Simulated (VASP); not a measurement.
Consider the following.

```
PtS2
1.0
    1.80292    -3.12275     0.00000
    1.80292     3.12275     0.00000
    0.00000     0.00000     5.13374
Pt S
1 2
Cartesian
  0.00000   0.00000   0.00000
  1.80292   1.04092   1.18076
  1.80292  -1.04092   3.95298
```

Computed with LDA (Ceperley-Alder, Perdew-Zunger), VASP's LDA PAW potentials (set 64) (plane waves; VASP). Run with 300 eV cut-off, 6×6×4 Γ-centred mesh, Fermi-Dirac smearing of 0.050 eV, potentials Pt S.

At this cut-off the stress carries a Pulay error, which pulls relaxed volumes low. Energy and stress use the plane-wave basis of the starting cell.

### Question
The ions, cell shape and volume are relaxed. Predict the relaxed structure.

### Answer

```
PtS2
1.0
    1.77813    -3.07982     0.00000
    1.77813     3.07982     0.00000
    0.00000     0.00000     4.56266
Pt S
1 2
Direct
  0.00000   0.00000   0.00000
  0.33333   0.66667   0.26065
  0.66667   0.33333   0.73935
```
Space group P-3m1 (164), at a tolerance of 0.03 Å.

### Question
How do energy and volume change from the first to the last step?

### Answer
The energy (σ→0) changes by -36.9 meV/atom and the volume by -13.6 %, in 20 ionic steps.

| step | E(σ→0) (eV) | max force (eV/Å) | pressure (GPa) | volume (Å³) |
|---|---|---|---|---|
| 1 | -18.1105 | 0.133 | -5.65 | 57.81 |
| 2 | -18.0221 | 1.430 | 11.90 | 52.30 |
| 3 | -18.1523 | 0.371 | -0.23 | 55.72 |
| 4 | -18.1523 | 0.382 | -0.10 | 55.68 |
| 5 | -18.1629 | 0.272 | -0.18 | 55.28 |
| 6 | -18.1725 | 0.013 | -0.30 | 54.36 |
| 7 | -18.1833 | 0.019 | -0.18 | 53.64 |
| 8 | -18.2093 | 0.043 | 0.60 | 51.48 |
| 9 | -18.1834 | 0.003 | 4.42 | 47.09 |
| 10 | -18.2148 | 0.152 | 1.83 | 50.35 |
| 11 | -18.2153 | 0.149 | 2.51 | 49.29 |
| 12 | -18.2187 | 0.018 | 1.25 | 49.29 |
| 13 | -18.2188 | 0.031 | 0.78 | 49.29 |
| 14 | -18.2195 | 0.029 | 0.62 | 49.41 |
| 15 | -18.2208 | 0.029 | 0.13 | 49.77 |
| 16 | -18.2205 | 0.031 | -0.75 | 50.49 |
| 17 | -18.2211 | 0.028 | -0.16 | 49.99 |
| 18 | -18.2211 | 0.028 | -0.11 | 49.97 |
| 19 | -18.2211 | 0.012 | 0.00 | 49.97 |
| 20 | -18.2212 | 0.002 | 0.05 | 49.97 |

The structure is a typed PtS2 crystal. This run relaxes it. Symmetry was kept, so distortions that lower it aren't found. The k-mesh is coarse (spacing up to 0.34 per Å, 2π included), so the numbers may not be converged in it. The run is one of a series of settings (EDIFFG = -0.01, IBRION = 2, ISIF = 3, NSW = 50 against the base run), some of them coarse on purpose.
